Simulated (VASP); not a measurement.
These are PBEsol GGA, VASP's PBE PAW potentials (set 64) (plane waves; VASP) values and carry that method's errors.

VASP input:

### POSCAR
```
Ni3Si
1
    3.4591064442     0.0000000000     0.0000000000
    0.0000000000     3.4591064442    -0.0000000000
    0.0000000000     0.0000000000     3.4591064442
Si Ni
1 3
Direct
  0.0000000000   0.0000000000   0.0000000000
  0.0000000000   0.5000000000   0.5000000000
  0.5000000000   0.0000000000   0.5000000000
  0.5000000000   0.5000000000   0.0000000000
```

INCAR:
```
ALGO = Normal
EDIFF = 1E-7
ENCUT = 400
GGA = PS
ICHARG = 11
ISMEAR = 0
LASPH = .TRUE.
LCHARG = .FALSE.
LMAXMIX = 4
LORBIT = 11
LREAL = .FALSE.
LWAVE = .FALSE.
NELM = 100
PREC = Accurate
SIGMA = 0.05
SYSTEM = Ni3Si
```

KPOINTS:
```
k-points along high-symmetry lines
15
Line-mode
Reciprocal
  0.000000   0.000000   0.000000 ! GAMMA
  0.000000   0.500000   0.000000 ! X

  0.000000   0.500000   0.000000 ! X
  0.500000   0.500000   0.000000 ! M

  0.500000   0.500000   0.000000 ! M
  0.000000   0.000000   0.000000 ! GAMMA

  0.000000   0.000000   0.000000 ! GAMMA
  0.500000   0.500000   0.500000 ! R

  0.500000   0.500000   0.500000 ! R
  0.000000   0.500000   0.000000 ! X

  0.500000   0.500000   0.500000 ! R
  0.500000   0.500000   0.000000 ! M
```

POTCAR, in this order: Si Ni (PBE.64 set). Program: vasp_std. Read from the step before: CHGCAR.

Output

**OUTCAR**
```
 ion  position               nearest neighbor table
   1  0.000  0.000  0.000-   2 2.45   3 2.45   4 2.45   2 2.45   3 2.45   2 2.45   4 2.45   2 2.45
                             3 2.45   4 2.45   3 2.45   4 2.45
   2  0.000  0.500  0.500-   1 2.45   3 2.45   4 2.45   1 2.45   4 2.45   1 2.45   3 2.45   1 2.45
                             3 2.45   4 2.45   4 2.45   3 2.45
   3  0.500  0.000  0.500-   1 2.45   2 2.45   4 2.45   1 2.45   4 2.45   2 2.45   4 2.45   4 2.45
                             1 2.45   2 2.45   1 2.45   2 2.45
   4  0.500  0.500  0.000-   1 2.45   2 2.45   3 2.45   2 2.45   3 2.45   1 2.45   3 2.45   3 2.45
                             1 2.45   2 2.45   2 2.45   1 2.45
  LATTYP: Found a simple cubic cell.
 ALAT       =     3.4591064442
 Subroutine PRICEL returns:
 Original cell was already a primitive cell.
 Subroutine GETGRP returns: Found 48 space group operations
The static configuration has the point symmetry O_h .
The dynamic configuration has the point symmetry O_h .
 Subroutine INISYM returns: Found 48 space group operations
   k-points           NKPTS =     90   k-points in BZ     NKDIM =     90   number of bands    NBANDS=     21
   number of dos      NEDOS =    301   number of ions     NIONS =      4
   total plane-waves  NPLWV =  13824
   dimension x,y,z NGX =    24 NGY =   24 NGZ =   24
   dimension x,y,z NGXF=    48 NGYF=   48 NGZF=   48
   ions per type =               1   3
   PREC   = accura    normal or accurate (medium, high low for compatibility)
   ISTART =      0    job   : 0-new  1-cont  2-samecut
   ICHARG =     11    charge: 1-file 2-atom 10-const
   ISPIN  =      1    spin polarized calculation?
   LNONCOLLINEAR =      F non collinear calculations
   LSORBIT =      F    spin-orbit coupling
   INIWAV =      1    electr: 0-lowe 1-rand  2-diag
   ENCUT  =  400.0 eV  29.40 Ry    5.42 a.u.   5.64  5.64  5.64*2*pi/ulx,y,z
   NELM   =    100;   NELMIN=  2; NELMDL= -5     # of ELM steps
   EDIFF  = 0.1E-06   stopping-criterion for ELM
   LREAL  =      F    real-space projection
   NLSPLINE    = F    spline interpolate recip. space projectors
   LMAXMIX     =    4 max onsite mixed and CHGCAR
   VOSKOWN=      0    Vosko Wilk Nusair interpolation
   EDIFFG = 0.1E-05   stopping-criterion for IOM
   NSW    =      0    number of steps for IOM
   NBLOCK =      1;   KBLOCK =      1    inner block; outer block
   IBRION =     -1    ionic relax: 0-MD 1-quasi-New 2-CG
   NFREE  =      0    steps in history (QN), initial steepest desc. (CG)
   ISIF   =      2    stress and relaxation
   ISYM   =      2    0-nonsym 1-usesym 2-fastsym
   TEIN   =    0.0    initial temperature
   TEBEG  =    0.0;   TEEND  =   0.0 temperature during run
   SMASS  =  -3.00    Nose mass-parameter (am)
   PSTRESS=    0.0 pullay stress
   NELECT =      34.0000    total number of electrons
   EFERMI =   0.00;   METHOD = LEGACY
   ISMEAR =     0;   SIGMA  =   0.05  broadening in eV -4-tet -1-fermi 0-gaus
   IALGO  =     38    algorithm
   LDIAG  =      T    sub-space diagonalisation (order eigenvalues)
   IMIX   =      4    mixing-type and parameters
     AMIX     =   0.40;   BMIX     =  1.00
     AMIX_MAG =   1.60;   BMIX_MAG =  1.00
     AMIN     =   0.10
   GGA     = PS    functional components
   VOSKOWN =     0    Vosko Wilk Nusair interpolation
   LHFCALC =     F    Hartree Fock is set to
   LHFONE  =     F    Hartree Fock one center treatment
   AEXX    =    0.0000 exact exchange contribution
   IVDW    =     0    specifies the selected vdW correction
   LEPSILON=     F    determine dielectric tensor
   LRPA    =     F    only Hartree local field effects (RPA)
  energy-cutoff  :      400.00
  volume of cell :       41.39
      direct lattice vectors                 reciprocal lattice vectors
     3.459106444  0.000000000  0.000000000     0.289092000  0.000000000  0.000000000
     0.000000000  3.459106444  0.000000000     0.000000000  0.289092000  0.000000000
     0.000000000  0.000000000  3.459106444     0.000000000  0.000000000  0.289092000
 k-point     1 :   0.0000 0.0000 0.0000  plane waves:     739
 k-point     2 :   0.0000 0.0357 0.0000  plane waves:     743
 k-point     3 :   0.0000 0.0714 0.0000  plane waves:     743
 k-point     4 :   0.0000 0.1071 0.0000  plane waves:     743
...
```

OSZICAR:
```
       N       E                     dE             d eps       ncg     rms          rms(c)
DAV:   1     0.170636928488E+03    0.17064E+03   -0.13707E+04  3812   0.185E+03
DAV:   2    -0.169970479252E+02   -0.18763E+03   -0.18081E+03  3780   0.340E+02
DAV:   3    -0.251062796556E+02   -0.81092E+01   -0.78128E+01  4080   0.943E+01
DAV:   4    -0.252649223801E+02   -0.15864E+00   -0.15817E+00  4340   0.114E+01
DAV:   5    -0.252708118265E+02   -0.58894E-02   -0.58882E-02  4674   0.209E+00
DAV:   6    -0.252710998458E+02   -0.28802E-03   -0.28802E-03  5205   0.405E-01
DAV:   7    -0.252711070736E+02   -0.72278E-05   -0.72270E-05  4834   0.502E-02
DAV:   8    -0.252711071977E+02   -0.12414E-06   -0.12522E-06  3397   0.476E-03
DAV:   9    -0.252711072037E+02   -0.59545E-08   -0.59429E-08  2762   0.137E-03
   1 F= -.25271107E+02 E0= -.25268473E+02  d E =-.526890E-02
```

**OUTCAR**
```
 val. band max:       11.0925188304   @ k =   0.1071   0.1071   0.0000

 cond. band min:      11.1094366815   @ k =   0.0714   0.5000   0.0000



 k-point     1 :       0.0000    0.0000    0.0000
  band No.  band energies     occupation
      1      -1.1315      2.00000
      2       5.9825      2.00000
      3       6.8064      2.00000
      4       6.8064      2.00000
      5       7.3589      2.00000
      6       7.3589      2.00000
      7       7.3589      2.00000
      8       9.4785      2.00000
      9       9.4785      2.00000
     10       9.4785      2.00000
     11      10.1896      2.00000
     12      10.1896      2.00000
     13      10.1896      2.00000
     14      10.4868      2.00000
     15      10.4868      2.00000
     16      10.8192      2.00000
     17      11.1642      0.06669
     18      11.1642      0.06669
     19      11.1642      0.06668
     20      16.3499      0.00000
     21      17.6399      0.00000

 k-point     2 :       0.0000    0.0357    0.0000
  band No.  band energies     occupation
      1      -1.1159      2.00000
      2       5.9873      2.00000
      3       6.7850      2.00000
      4       6.8176      2.00000
      5       7.3579      2.00000
      6       7.3579      2.00000
      7       7.3635      2.00000
      8       9.4388      2.00000
      9       9.4388      2.00000
     10       9.4733      2.00000
     11      10.1279      2.00000
     12      10.2140      2.00000
     13      10.2140      2.00000
     14      10.4871      2.00000
     15      10.4971      2.00000
     16      10.8125      2.00000
     17      11.1642      0.06662
     18      11.1927      0.00830
     19      11.1927      0.00830
     20      16.3928      0.00000
     21      17.6368      0.00000

 k-point     3 :       0.0000    0.0714    0.0000
  band No.  band energies     occupation
      1      -1.0694      2.00000
      2       5.9992      2.00000
      3       6.7212      2.00000
      4       6.8512      2.00000
...
```

The density is held fixed in this step, so its total energy and stress have no physical meaning. The compound is a metal in this run: the printed "val. band max" and "cond. band min" are only the levels nearest the Fermi level on the path, not the edges of a gap. The Fermi level and occupations here come from the k-points on the path alone, so take the Fermi level from the self-consistent run on a full mesh.

The compound is Ni3Si in the L1_2 structure. It was relaxed first. The run is not spin-polarised, so no magnetic state was tried.
